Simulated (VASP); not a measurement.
Calculation: PBE GGA, VASP's PBE PAW potentials (set 64) (plane waves; VASP).

A VASP calculation is set up with these files.

INCAR:
```
SYSTEM = MoSe2
PREC = Accurate
ENCUT = 520
EDIFF = 1E-7
NELM = 100
ALGO = Normal
LREAL = .FALSE.
LASPH = .TRUE.
ISMEAR = 0
SIGMA = 0.05
GGA = PE
LMAXMIX = 4
LWAVE = .FALSE.
LCHARG = .FALSE.
ISIF = 4
IBRION = 2
NSW = 30
EDIFFG = -0.01
```

File POSCAR:
```
MoSe2
1.0
  1.6610400941  -2.8770062693   0.0000000000
  1.6610400941   2.8770062693   0.0000000000
  0.0000000000   0.0000000000  15.0361471233
Mo Se
2 4
direct
  0.3333330000   0.6666670000   0.2500000000
  0.6666670000   0.3333330000   0.7500000000
  0.3333330000   0.6666670000   0.8611254263
  0.6666670000   0.3333330000   0.3611254263
  0.6666670000   0.3333330000   0.1388745737
  0.3333330000   0.6666670000   0.6388745737
```

### KPOINTS
```
Automatic mesh
0
Gamma
8 8 2
0 0 0
```

POTCAR, in this order: Mo_sv Se (PBE.64 set). Program: vasp_std.

Question: What will the output report for the number of irreducible k-points (NKPTS), largest plane-wave count, number of space-group operations, FFT grid (NGX, NGY, NGZ)?

Answer: 
```
Item                                           Result
--------------------------------------  -------------
number of irreducible k-points (NKPTS)             20
largest plane-wave count                         3896
number of space-group operations                   24
FFT grid (NGX, NGY, NGZ)                28 × 28 × 112
```

The compound is MoSe2 in the 2H layered structure. It was relaxed first, which changed the volume by +19 %.
